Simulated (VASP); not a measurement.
# SiSn7 (P1) in VASP: single point with PBEsol

Aim: the single point of SiSn7 with PBEsol.

Everything below comes from runs of VASP 6.6.1. Logs are shortened: lines on timing, memory, paths and dates and some standing lists are left out, and cuts for length are marked.

### Step 1. The cell of the first run

The typed cell holds 64 atoms: a = 12.781 Å, b = 12.781 Å, c = 12.781 Å, α = 90.00°, β = 90.00°, γ = 90.00°.

### Step 2. Single point, PBEsol

The input, INCAR:

```
SYSTEM = SiSn7
PREC = Accurate
ENCUT = 500
EDIFF = 1E-6
ISMEAR = -1
SIGMA = 0.05
LREAL = Auto
LASPH = .True.
NELM = 120
ALGO = Normal
ISIF = 2
LWAVE = .False.
LCHARG = .False.
GGA = PS
NBANDS = 446
ISYM = -1
GGA_COMPAT = .False.
KPAR = 1
```

The input, KPOINTS:

```
explicit points
1
Reciprocal
  0.25000000   0.25000000   0.25000000 1
```

The input, POSCAR:

```
SiSn7
1.0
   12.7812917944      0.0000000000      0.0000000000
    0.0000000000     12.7812917944      0.0000000000
    0.0000000000      0.0000000000     12.7812917944
Sn Si
56 8
Direct
    0.9974210000      0.0067770000      0.0005810000
    0.9987210000      0.0023190000      0.4987130000
    0.9831610000      0.4886910000      0.0120990000
    0.9962210000      0.4978740000      0.4962060000
    0.5037310000      0.0064220000      0.0037300000
    0.5006330000      0.0067550000      0.4973530000
    0.5121630000      0.4887020000      0.4831050000
    0.1256690000      0.1348360000      0.1254300000
    0.1252930000      0.1261000000      0.6251740000
    0.1259860000      0.6147920000      0.1236600000
    0.1244760000      0.6232640000      0.6244560000
    0.6251620000      0.1491000000      0.1251080000
    0.6254530000      0.1348430000      0.6256060000
    0.6241630000      0.6014820000      0.1241670000
    0.6237450000      0.6147810000      0.6259360000
    0.2659810000      0.2629470000      0.0134300000
    0.2533450000      0.2510200000      0.4971010000
    0.2533850000      0.7429900000      0.9994220000
    0.2511570000      0.7484270000      0.4991710000
    0.7375760000      0.2602560000      0.4837130000
    0.7460130000      0.7431980000      0.0035390000
    0.7491660000      0.7423980000      0.4976480000
    0.3844810000      0.3758040000      0.6249350000
    0.3763180000      0.8753870000      0.1253940000
    0.3770630000      0.8750000000      0.6250860000
    0.8660740000      0.3739630000      0.6254260000
    0.8733720000      0.8749830000      0.1251820000
    0.8735740000      0.8749270000      0.6246070000
    0.2526990000      0.0068850000      0.2514050000
    0.2518960000      0.0018630000      0.7517680000
    0.2664100000      0.4888410000      0.2380140000
    0.2525930000      0.4991500000      0.7525070000
    0.7458970000      0.0071700000      0.2457800000
    0.7513870000      0.0068580000      0.7526530000
    0.7381240000      0.4888260000      0.7663350000
    0.3894850000      0.1429770000      0.3619140000
    0.3774810000      0.1314250000      0.8774320000
    0.3769680000      0.6208350000      0.3734190000
    0.3887230000      0.6063990000      0.8887090000
    0.8729060000      0.1298370000      0.3728300000
    0.8619600000      0.1429550000      0.8894100000
    0.8603080000      0.6071260000      0.3602090000
    0.8734620000      0.6208460000      0.8769370000
    0.9837970000      0.2602760000      0.2375230000
    0.9971840000      0.2509530000      0.7532720000
    0.9977220000      0.7424110000      0.2491000000
    0.9992290000      0.7484470000      0.7511650000
    0.5135260000      0.2629300000      0.7659800000
    0.5035840000      0.7432320000      0.2460270000
    0.4994900000      0.7429370000      0.7533380000
    0.1254940000      0.3740530000      0.3660150000
    0.1249640000      0.3758220000      0.8843610000
    0.1246120000      0.8749450000      0.3735390000
    0.1251740000      0.8750710000      0.8769710000
    0.6252930000      0.8750290000      0.3733030000
    0.6253790000      0.8753820000      0.8763070000
    0.5062940000      0.4784730000      0.0062400000
    0.7436120000      0.2705320000      0.0069050000
    0.4000650000      0.3762040000      0.1263660000
    0.8513000000      0.3742280000      0.1254450000
    0.7416300000      0.4779600000      0.2415880000
    0.5069620000      0.2705250000      0.2435440000
    0.6254880000      0.3742330000      0.3512490000
    0.6264580000      0.3762310000      0.9000150000
```

Potentials or basis: VASP PAW PBE potentials, release 64 (Sn_d, Si).

Started as:

```console
$ cat potpaw_PBE.64/Sn_d/POTCAR potpaw_PBE.64/Si/POTCAR > POTCAR
$ mpirun -np 4 vasp_std > vasp.out
```

OUTCAR:

```text
SYSTEM = SiSn7
   PREC = Accurate
   ENCUT = 500
   EDIFF = 1E-6
   ISMEAR = -1
   LREAL = Auto
   LASPH = .True.
   NELM = 120
   ISIF = 2
   GGA = PS
   ISYM = -1

 ion  position               nearest neighbor table
   1  0.997  0.007  0.001-  27 2.81   8 2.81  54 2.83  41 2.84
   2  0.999  0.002  0.499-   9 2.78  28 2.79  53 2.79  40 2.80
   3  0.983  0.489  0.012-  60 2.66  43 2.79  10 2.82  52 2.83
   4  0.996  0.498  0.496-  11 2.82  42 2.83  26 2.83  51 2.83
   5  0.504  0.006  0.004-  37 2.79  56 2.81  24 2.81  12 2.85
   6  0.501  0.007  0.497-  55 2.81  13 2.81  25 2.83  36 2.84
[... 56 lines left out ...]
  63  0.625  0.374  0.351-  61 2.43  62 2.44  20 2.65   7 2.66
  64  0.626  0.376  0.900-  57 2.43  58 2.44  35 2.65  48 2.67

IMPORTANT INFORMATION: All symmetrisations will be switched off!
NOSYMM: (Re-)initialisation of all symmetry stuff for point group C_1.

----------------------------------------------------------------------------------------

                                     Primitive cell

  volume of cell :    2087.9700

  direct lattice vectors                    reciprocal lattice vectors
    12.781291794  0.000000000  0.000000000     0.078239353  0.000000000  0.000000000
     0.000000000 12.781291794  0.000000000     0.000000000  0.078239353  0.000000000
     0.000000000  0.000000000 12.781291794     0.000000000  0.000000000  0.078239353

  length of vectors
    12.781291794 12.781291794 12.781291794     0.078239353  0.078239353  0.078239353

  position of ions in fractional coordinates (direct lattice)
     0.997421000  0.006777000  0.000581000
     0.998721000  0.002319000  0.498713000
     0.983161000  0.488691000  0.012099000
     0.996221000  0.497874000  0.496206000
     0.503731000  0.006422000  0.003730000
     0.500633000  0.006755000  0.497353000
[... 56 lines left out ...]
     0.625488000  0.374233000  0.351249000
     0.626458000  0.376231000  0.900015000

  ion indices of the primitive-cell ions
   primitive index   ion index
                 1           1
                 2           2
                 3           3
                 4           4
                 5           5
                 6           6
[... 56 lines left out ...]
                63          63
                64          64

----------------------------------------------------------------------------------------

 KPOINTS: explicit points

Read explicit list of k-points.

 Found      1 k-points:

 Following reciprocal coordinates:
            Coordinates               Weight
  0.250000  0.250000  0.250000      1.000000
   k-points           NKPTS =      1   k-points in BZ     NKDIM =      1   number of bands    NBANDS=    448
   number of dos      NEDOS =    301   number of ions     NIONS =     64
   total plane-waves  NPLWV = 884736
   dimension x,y,z NGX =    96 NGY =   96 NGZ =   96
   dimension x,y,z NGXF=   192 NGYF=  192 NGZF=  192
   ions per type =              56   8
   NGX,Y,Z   is equivalent  to a cutoff of  12.49, 12.49, 12.49 a.u.
   NGXF,Y,Z  is equivalent  to a cutoff of  24.97, 24.97, 24.97 a.u.
 SYSTEM =  SiSn7
   PREC   = accura    normal or accurate (medium, high low for compatibility)
   ISTART =      0    job   : 0-new  1-cont  2-samecut
   ICHARG =      2    charge: 1-file 2-atom 10-const
   ISPIN  =      1    spin polarized calculation?
   LNONCOLLINEAR =      F non collinear calculations
   LSORBIT =      F    spin-orbit coupling
   LASPH  =      T    aspherical Exc in radial PAW
   ENCUT  =  500.0 eV  36.75 Ry    6.06 a.u.  23.30 23.30 23.30*2*pi/ulx,y,z
   NELM   =    120;   NELMIN=  2; NELMDL= -5     # of ELM steps
   EDIFF  = 0.1E-05   stopping-criterion for ELM
   LREAL  =      T    real-space projection
   EDIFFG = 0.1E-04   stopping-criterion for IOM
   NSW    =      0    number of steps for IOM
   IBRION =     -1    ionic relax: 0-MD 1-quasi-New 2-CG
   NFREE  =      0    steps in history (QN), initial steepest desc. (CG)
   ISIF   =      2    stress and relaxation
   ISYM   =     -1    0-nonsym 1-usesym 2-fastsym
   POTIM  = 0.5000    time-step for ionic-motion
   TEBEG  =    0.0;   TEEND  =   0.0 temperature during run
   PSTRESS=    0.0 pullay stress
   NELECT =     816.0000    total number of electrons
   NUPDOWN=      -1.0000    fix difference up-down
   EMIN   =  10.00;   EMAX   =-10.00  energy-range for DOS
   EFERMI =   0.00;   METHOD = LEGACY
   ISMEAR =    -1;   SIGMA  =   0.05  broadening in eV -4-tet -1-fermi 0-gaus
   EFERMI_NEDOS =   21; number of points for ismear=-14 and -15
   IALGO  =     38    algorithm
   IMIX   =      4    mixing-type and parameters
     AMIX     =   0.40;   BMIX     =  1.00
     AMIX_MAG =   1.60;   BMIX_MAG =  1.00
  volume/ion in A,a.u.               =      32.62       220.16
  Fermi-wavevector in a.u.,A,eV,Ry     =   1.196915  2.261842 19.491796  1.432607
  Thomas-Fermi vector in A             =   2.332844
   LORBIT       =      0    0 simple, 1 ext, 2 COOP (PROOUT), +10 PAW based schemes
   GGA     = PS    functional components
   LHFCALC =     F    Hartree Fock is set to
   AEXX    =    0.0000 exact exchange contribution
   IVDW    =     0    specifies the selected vdW correction
   LEPSILON=     F    determine dielectric tensor
   LRPA    =     F    only Hartree local field effects (RPA)
 non-spin polarized calculation
  energy-cutoff  :      500.00
  volume of cell :     2087.97
 maximum number of plane-waves:     52977
 NGX is ok and might be reduce to    96
   NGX = 47   NGY = 47   NGZ = 47

 number of electron     816.0000053 magnetization

 Free energy of the ion-electron system (eV)
  ---------------------------------------------------
  ext. energy  EPLUGINS =         0.00000000
  ---------------------------------------------------
  free energy    TOTEN  =      -279.50426179 eV

  energy without entropy =     -279.38059708  energy(sigma->0) =     -279.44242944

 E-fermi :   5.3971     XC(G=0):  -9.0951

 val. band max:        5.3027303241   @ k =   0.2500   0.2500   0.2500
 cond. band min:       5.4586944427   @ k =   0.2500   0.2500   0.2500
 fundamental gap:      0.1559641186
 Fermi energy:         5.3971093444

 k-point     1 :       0.2500    0.2500    0.2500
  band No.  band energies     occupation
      1     -16.1765      2.00000
      2     -16.1758      2.00000
      3     -16.1714      2.00000
      4     -16.1668      2.00000
      5     -16.1666      2.00000
      6     -16.1632      2.00000
[... 412 lines left out ...]
    419       6.5720      0.00000
    420       6.6284      0.00000
 [bands above 420 left out]

------------------------ aborting loop because EDIFF is reached ----------------------------------------

  FORCE on cell =-STRESS in cart. coord.  units (eV):
  Direction    XX          YY          ZZ          XY          YZ          ZX
  --------------------------------------------------------------------------------------
  -------------------------------------------------------------------------------------
  Total       -0.0344905      0.3663933     -0.0275339     -9.1375161     -9.1385797     -9.2382703
  in kB       -0.0264659      0.2811473     -0.0211278     -7.0115573     -7.0123734     -7.0888698
  external PRESSURE =       0.0778512 kB  Pullay stress =       0.0000000 kB

 VOLUME and BASIS-vectors are now :
 -----------------------------------------------------------------------------
  energy-cutoff  :      500.00
  volume of cell :     2087.97
      direct lattice vectors                 reciprocal lattice vectors
    12.781291794  0.000000000  0.000000000     0.078239353  0.000000000  0.000000000
     0.000000000 12.781291794  0.000000000     0.000000000  0.078239353  0.000000000
     0.000000000  0.000000000 12.781291794     0.000000000  0.000000000  0.078239353

 POSITION                                       TOTAL-FORCE (eV/Angst)
 -----------------------------------------------------------------------------------
     12.74833      0.08662      0.00743         0.002376     -0.005844     -0.025288
     12.76494      0.02964      6.37420        -0.002883      0.001610     -0.003103
     12.56607      6.24610      0.15464        -0.010466     -0.007928      0.010274
     12.73299      6.36347      6.34215         0.003211     -0.028659      0.002529
      6.43833      0.08208      0.04767         0.022582      0.003962      0.022638
      6.39874      0.08634      6.35681        -0.023387     -0.006422      0.002491
[... 56 lines left out ...]
      7.99454      4.78318      4.48942         0.009952      0.014350      0.009231
      8.00694      4.80872     11.50335         0.013334      0.020838      0.034440
 -----------------------------------------------------------------------------------
    total drift:                                0.013169     -0.029943      0.003558

  FREE ENERGIE OF THE ION-ELECTRON SYSTEM (eV)
  ---------------------------------------------------
  free  energy   TOTEN  =      -279.5042617938 eV

  energy  without entropy=     -279.3805970820  energy(sigma->0) =     -279.44242944
```

It took 15 min on 4 MPI ranks of AMD EPYC 7R43 (Zen 3), shared host; peak memory 0.7 GiB.

What came out:

* Free energy: -279.5043 eV
* Pressure: 0.0 GPa
* Largest force: 0.054 eV/Å

Forces in eV/Å, atoms in the order of the input:
```
Sn   0.002 -0.006 -0.025
Sn  -0.003  0.002 -0.003
Sn  -0.010 -0.008  0.010
Sn   0.003 -0.029  0.003
Sn   0.023  0.004  0.023
Sn  -0.023 -0.006  0.002
Sn   0.011 -0.007 -0.010
Sn  -0.003  0.001  0.004
Sn   0.002  0.023  0.005
Sn   0.000  0.005  0.015
Sn  -0.014 -0.010 -0.014
Sn   0.016  0.023  0.015
Sn   0.006  0.000 -0.005
Sn   0.007  0.000  0.006
Sn   0.015  0.004 -0.001
Sn   0.017  0.002  0.020
Sn  -0.002 -0.019  0.004
Sn  -0.004 -0.009 -0.018
Sn   0.010 -0.011 -0.007
Sn  -0.011 -0.001 -0.010
Sn  -0.007 -0.004  0.017
Sn  -0.013 -0.007  0.000
Sn  -0.016  0.017 -0.005
Sn  -0.014  0.000  0.005
Sn   0.032  0.013  0.005
Sn  -0.002  0.028  0.000
Sn  -0.001  0.007  0.009
Sn  -0.001 -0.005 -0.012
Sn   0.008 -0.001 -0.009
Sn   0.008  0.002  0.009
Sn  -0.005 -0.019 -0.012
Sn   0.001 -0.014  0.002
Sn  -0.013 -0.007 -0.012
Sn  -0.007  0.000  0.008
Sn  -0.011 -0.019 -0.006
Sn   0.026  0.018  0.002
Sn  -0.015 -0.004 -0.015
Sn  -0.016 -0.001  0.003
Sn   0.036  0.021  0.034
Sn  -0.005  0.000 -0.005
Sn   0.001  0.018  0.027
Sn  -0.019 -0.004 -0.015
Sn   0.002 -0.001 -0.015
Sn  -0.010  0.000 -0.010
Sn   0.004 -0.021 -0.003
Sn   0.000 -0.008 -0.015
Sn  -0.007 -0.012  0.009
Sn   0.023  0.003  0.017
Sn   0.017 -0.005 -0.008
Sn  -0.020 -0.009 -0.002
Sn  -0.002  0.027 -0.003
Sn  -0.005  0.017 -0.014
Sn  -0.011 -0.003 -0.001
Sn   0.006  0.013  0.033
Sn   0.010  0.007 -0.003
Sn   0.005  0.001 -0.015
Si  -0.021 -0.032 -0.022
Si  -0.032 -0.018 -0.021
Si   0.034  0.020  0.014
Si   0.009  0.015  0.010
Si  -0.008 -0.008 -0.010
Si  -0.021 -0.017 -0.031
Si   0.010  0.014  0.009
Si   0.013  0.021  0.034
```

Caveat: the PAW data sets were made with another functional, which shifts forces and pressure a little; spin-orbit coupling is left out, which moves the levels of the heavy elements.
